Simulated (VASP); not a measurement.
# CeGa3 (a cell with a defect): single point with r2SCAN

The system is CeGa3 (a cell with a defect).

```xyz
4
Lattice="0.0013 4.4008 -0.0013 4.4015 0.0013 -0.0099 2.2136 2.2026 -5.4096" Properties=species:S:1:pos:R:3 pbc="T T T"
Ce    2.3201    2.3621   -4.2251
Ga    2.0697    4.3395   -1.0196
Ga    4.2540    1.9087   -1.3638
Ga    4.3510    4.6314   -2.6844
```

The cell was built by a generator and needn't be a form met in nature.

```
Program             : VASP 6.6.1
Task                : single point
Functional          : r2SCAN
Potentials or basis : VASP PAW PBE potentials, release 64 (Ce, Ga_d)
Cutoff              : 520 eV
k mesh              : 5 × 5 × 4, shifted
Occupations         : fermi-dirac, width 0.1 eV
Spin                : no spin polarisation
```

```
Pressure                                              : -3.4 GPa
Largest force                                         : 4.468 eV/Å
Band gap on the k mesh                                : none (metal or under the smearing width)
Valence electrons inside the program's atomic spheres : Ce 9.54; Ga 11.52, 11.66, 11.70
```

Forces on the atoms (eV/Å):
```
Ce  -0.557 -0.277  0.511
Ga   0.553 -0.130 -0.332
Ga  -0.078  3.814  2.326
Ga   0.082 -3.407 -2.505
```

Stress tensor (GPa, compression positive):
```
-8.17 -0.63 -1.29
-0.63 -0.51  5.43
-1.29  5.43 -1.40
```

Levels at points of the mesh, in eV from the Fermi level:
| k point | band 21 | band 22 | band 23 | band 24 | band 25 | band 26 | band 27 | band 28 | band 29 | band 30 |
| --- | --- | --- | --- | --- | --- | --- | --- | --- | --- | --- |
| (0.00, 0.10, 0.12) | -4.12 | -2.95 | -1.68 | -1.16 | -0.93 | -0.21 | 0.29 | 0.32 | 0.37 | 0.46 |

Wall time 7.6 min on 1 thread of Intel(R) Xeon(R) 6975P-C (Granite Rapids), with other jobs on the host, peak memory 0.37 GiB.

Caveat: the PAW data sets were made with another functional, which shifts forces and pressure a little; without U or exact exchange the f levels are misplaced, which can close gaps and shift moments and volumes; tetrahedron occupations give inexact forces and stress in metals. Spin-orbit coupling is left out, which matters for the levels of Ce.
